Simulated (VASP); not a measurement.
# Band-edge properties of BiSb, part 3 of 3

Wanted: where the band edges of BiSb lie, how heavy the carriers are and how strain moves the gap. The cell is generated by rule, not measured, and may not be a known phase.

VASP 6.6.1, plane waves and PAW; the level of theory is named at each step.

So far. Step 3 (Bands on a dense mesh): At 2.5 GPa the cell is away from the equilibrium volume of this level: left free, it would expand. Step 5 (Orbitals for bands with HSE06, ENCUT 400): The run ends at a pressure of 1.86 GPa.

The structure was built from a prototype and need not be the compound's stable phase.

### Step 7. Orbitals for bands with HSE06, ENCUT 407

Against the failed run before it, this one has the cutoff, the threshold and the exact exchange changed.

This step: PBE; plane waves and PAW (Sb, Bi_d); invented cell (VASP 6.6.1).

File INCAR:

```
SYSTEM = BiSb
PREC = Accurate
ENCUT = 407
EDIFF = 1E-05
NELM = 100
ISMEAR = 0
SIGMA = 0.02
LREAL = .FALSE.
ALGO = Normal
GGA = PE
NBANDS = 16
LORBIT = 11
LWAVE = .TRUE.
LCHARG = .FALSE.
KPAR = 4
```

File POSCAR:

```
BiSb
1.0
    0.0000000000      3.1500000000      3.1500000000
    3.1500000000      0.0000000000      3.1500000000
    3.1500000000      3.1500000000      0.0000000000
Sb Bi
1 1
Direct
    0.0000000000      0.0000000000      0.0000000000
    0.5000000000      0.5000000000      0.5000000000
```

File KPOINTS:

```
Automatic mesh
0
Gamma
4 4 4
0 0 0
```

PAW data sets: Sb and Bi_d (PBE family, release 64).

Launch:

```sh
> mpirun -np 4 vasp_std
```

Log:

```text
[... set-up lines as in an earlier step ...]
 entering main loop
       N       E                     dE             d eps       ncg     rms          rms(c)
DAV:   1     0.138123023330E+03    0.13812E+03   -0.86316E+03   256   0.106E+03
DAV:   2     0.102634775300E+01   -0.13710E+03   -0.13431E+03   288   0.304E+02
DAV:   3    -0.772603540294E+01   -0.87524E+01   -0.87292E+01   320   0.845E+01
DAV:   4    -0.794405946187E+01   -0.21802E+00   -0.21797E+00   344   0.152E+01
[...]
DAV:   9    -0.794020869497E+01    0.42017E-03   -0.14628E-03   320   0.250E-01    0.414E-02
DAV:  10    -0.794022185927E+01   -0.13164E-04   -0.74704E-05   352   0.717E-02    0.195E-02
DAV:  11    -0.794022788266E+01   -0.60234E-05   -0.14389E-05   240   0.310E-02
   1 F= -.79402279E+01 E0= -.79396731E+01  d E =-.110953E-02
 writing wavefunctions
```

Run time: 2.4 s. Hardware: 4 MPI ranks of Intel Xeon 6975P-C (Granite Rapids), shared host; peak memory 0.6 GiB; 7.2 s of CPU time.

Parts of OUTCAR (step 7):

```text
  Total        0.7375266      0.7375266      0.7375266     -0.0000000     -0.0000000      0.0000000
  in kB       18.9028195     18.9028195     18.9028195     -0.0000000     -0.0000000      0.0000000
  external PRESSURE =      18.9028195 kB  Pullay stress =       0.0000000 kB

  FREE ENERGIE OF THE ION-ELECTRON SYSTEM (eV)
  ---------------------------------------------------
  free  energy   TOTEN  =        -7.9402278827 eV

  energy  without entropy=       -7.9391183574  energy(sigma->0) =       -7.93967312

[... 2 parts as in an earlier step ...]

[... 2 further parts left out ...]
[key lines of the parts left out:]
E-fermi :   6.8530
```

This step gave:

```yaml
energy_at_zero_smearing: -7.940 eV
pressure: 1.890 GPa
```

The run ends at a pressure of 1.89 GPa.

### Step 8. Bands with HSE06, ENCUT 407

This step: HSE06; plane waves and PAW (Sb, Bi_d); invented cell (VASP 6.6.1).

File INCAR:

```
SYSTEM = BiSb
PREC = Accurate
ENCUT = 407
EDIFF = 1E-06
NELM = 100
ISMEAR = 0
SIGMA = 0.02
LREAL = .FALSE.
ALGO = Normal
LHFCALC = .TRUE.
AEXX = 0.25
GGA = PE
HFSCREEN = 0.2
LASPH = .TRUE.
NBANDS = 16
PRECFOCK = Fast
LORBIT = 11
LWAVE = .FALSE.
LCHARG = .FALSE.
KPAR = 4
ISIF = 2
```

POSCAR is that of step 7.

KPOINTS is that of step 7.

File KPOINTS_OPT:

```
Line mode
8
Line-mode
Reciprocal
  0.00000000   0.00000000   0.00000000 GAMMA
  0.50000000   0.00000000   0.50000000 X

  0.50000000   0.00000000   0.50000000 X
  0.50000000   0.25000000   0.75000000 W

  0.50000000   0.25000000   0.75000000 W
  0.37500000   0.37500000   0.75000000 K

  0.37500000   0.37500000   0.75000000 K
  0.00000000   0.00000000   0.00000000 GAMMA

  0.00000000   0.00000000   0.00000000 GAMMA
  0.50000000   0.50000000   0.50000000 L

  0.50000000   0.50000000   0.50000000 L
  0.62500000   0.25000000   0.62500000 U

  0.62500000   0.25000000   0.62500000 U
  0.50000000   0.25000000   0.75000000 W

  0.50000000   0.25000000   0.75000000 W
  0.50000000   0.50000000   0.50000000 L

  0.50000000   0.50000000   0.50000000 L
  0.37500000   0.37500000   0.75000000 K

  0.62500000   0.25000000   0.62500000 U
  0.50000000   0.00000000   0.50000000 X
```

The WAVECAR or CHGCAR of an earlier step is read.

Launch:

```sh
> mpirun -np 4 vasp_std
```

Log:

```text
[... set-up lines as in an earlier step ...]
 entering main loop
       N       E                     dE             d eps       ncg     rms          rms(c)
DAV:   1    -0.956881555519E+01   -0.95688E+01   -0.17796E+00   256   0.907E+00    0.150E+01
DAV:   2    -0.957905668589E+01   -0.10241E-01   -0.44517E-02   336   0.144E+00    0.957E+00
DAV:   3    -0.957872936863E+01    0.32732E-03   -0.17248E-03   312   0.210E-01    0.588E+00
DAV:   4    -0.957849220577E+01    0.23716E-03   -0.23884E-04   312   0.956E-02    0.349E+00
DAV:   5    -0.957841297548E+01    0.79230E-04   -0.95777E-05   320   0.514E-02    0.207E+00
DAV:   6    -0.957839814684E+01    0.14829E-04   -0.34556E-05   296   0.303E-02    0.123E+00
DAV:   7    -0.957839905531E+01   -0.90846E-06   -0.90440E-06   288   0.190E-02
   1 F= -.95783991E+01 E0= -.95780464E+01  d E =-.705250E-03
 Start KPOINTS_OPT (optional k-point list driver)
k-point batch [1-8\80]
       N       E                     dE             ncg
DAV:   1     0.129132673122E+03   -0.19121E+04      264
DAV:   2    -0.126184500299E+04   -0.13910E+04      280
DAV:   3    -0.136238398492E+04   -0.10054E+03      344
DAV:   4    -0.136587650253E+04   -0.34925E+01      328
DAV:   5    -0.136597985881E+04   -0.10336E+00      344
DAV:   6    -0.136598566388E+04   -0.58051E-02      384
DAV:   7    -0.136598573332E+04   -0.69440E-04      336
DAV:   8    -0.136598573402E+04   -0.70420E-06      256
k-point batch [9-16\80]
 -----------------------------------------------------------------------------
|                     _     ____    _    _    _____     _                     |
|                    | |   |  _ \  | |  | |  / ____|   | |                    |
|                    | |   | |_) | | |  | | | |  __    | |                    |
|                    |_|   |  _ <  | |  | | | | |_ |   |_|                    |
|                     _    | |_) | | |__| | | |__| |    _                     |
|                    (_)   |____/   \____/   \_____|   (_)                    |
|                                                                             |
|                                                                             |
|     internal error in CHECK_GEN_LAYOUT: G-vectors changed at ik:15 old:     |
|     1160 new: 1159                                                          |
|                                                                             |
|     If you are not a developer, you should not encounter this problem.      |
|     Please submit a bug report.                                             |
|                                                                             |
 -----------------------------------------------------------------------------

 -----------------------------------------------------------------------------
|                     _     ____    _    _    _____     _                     |
[...]
|                    |_|   |  _ <  | |  | | | | |_ |   |_|                    |
|                     _    | |_) | | |__| | | |__| |    _                     |
|                    (_)   |____/   \____/   \_____|   (_)                    |
|                                                                             |
|                                                                             |
|     internal error in CHECK_GEN_LAYOUT: G-vectors changed at ik:15 old:     |
|     1160 new: 1159                                                          |
|                                                                             |
|     If you are not a developer, you should not encounter this problem.      |
|     Please submit a bug report.                                             |
|                                                                             |
 -----------------------------------------------------------------------------

 -----------------------------------------------------------------------------
|                     _     ____    _    _    _____     _                     |
|                    | |   |  _ \  | |  | |  / ____|   | |                    |
|                    | |   | |_) | | |  | | | |  __    | |                    |
|                    |_|   |  _ <  | |  | | | | |_ |   |_|                    |
|                     _    | |_) | | |__| | | |__| |    _                     |
|                    (_)   |____/   \____/   \_____|   (_)                    |
|                                                                             |
|                                                                             |
|     internal error in CHECK_GEN_LAYOUT: G-vectors changed at ik:15 old:     |
|     1160 new: 1159                                                          |
|                                                                             |
|     If you are not a developer, you should not encounter this problem.      |
|     Please submit a bug report.                                             |
|                                                                             |
 -----------------------------------------------------------------------------

 -----------------------------------------------------------------------------
|                     _     ____    _    _    _____     _                     |
|                    | |   |  _ \  | |  | |  / ____|   | |                    |
|                    | |   | |_) | | |  | | | |  __    | |                    |
|                    |_|   |  _ <  | |  | | | | |_ |   |_|                    |
|                     _    | |_) | | |__| | | |__| |    _                     |
|                    (_)   |____/   \____/   \_____|   (_)                    |
|                                                                             |
|                                                                             |
|     internal error in CHECK_GEN_LAYOUT: G-vectors changed at ik:15 old:     |
|     1160 new: 1159                                                          |
|                                                                             |
|     If you are not a developer, you should not encounter this problem.      |
|     Please submit a bug report.                                             |
|                                                                             |
 -----------------------------------------------------------------------------

1
1
1
1
```

The job ended after 37 s (4 MPI ranks).

The run ended with an error.

VASP's message: “internal error in CHECK_GEN_LAYOUT: G-vectors changed at ik:15 old: 1160 new: 1159”. No number of this run is used.

### Step 9. Results

| Property | Result |
| --- | --- |
| gap, PBE | none |
| gap with spin-orbit coupling | none |

**Reading.** At this level the bands overlap or touch. Masses were not obtained, since there is no gap at this level. The strain response was not obtained, since there is no gap at this level.

[Lines on the potential files, build, host, timing and source positions are cut from VASP's logs without a mark.]

[Logs are printed without paths, hosts, clocks, repeated set-up lines and the standing remarks that a program may print on its own settings, such as how far it seeks lower states.]

[Hosts, paths, dates, database ids (printed as entryN), source tags and the programs' standing remarks are cut or masked in the printed files.]

[In band tables of VASP the shares of atoms and orbitals are scaled to a sum of 1 inside the atoms' spheres.]
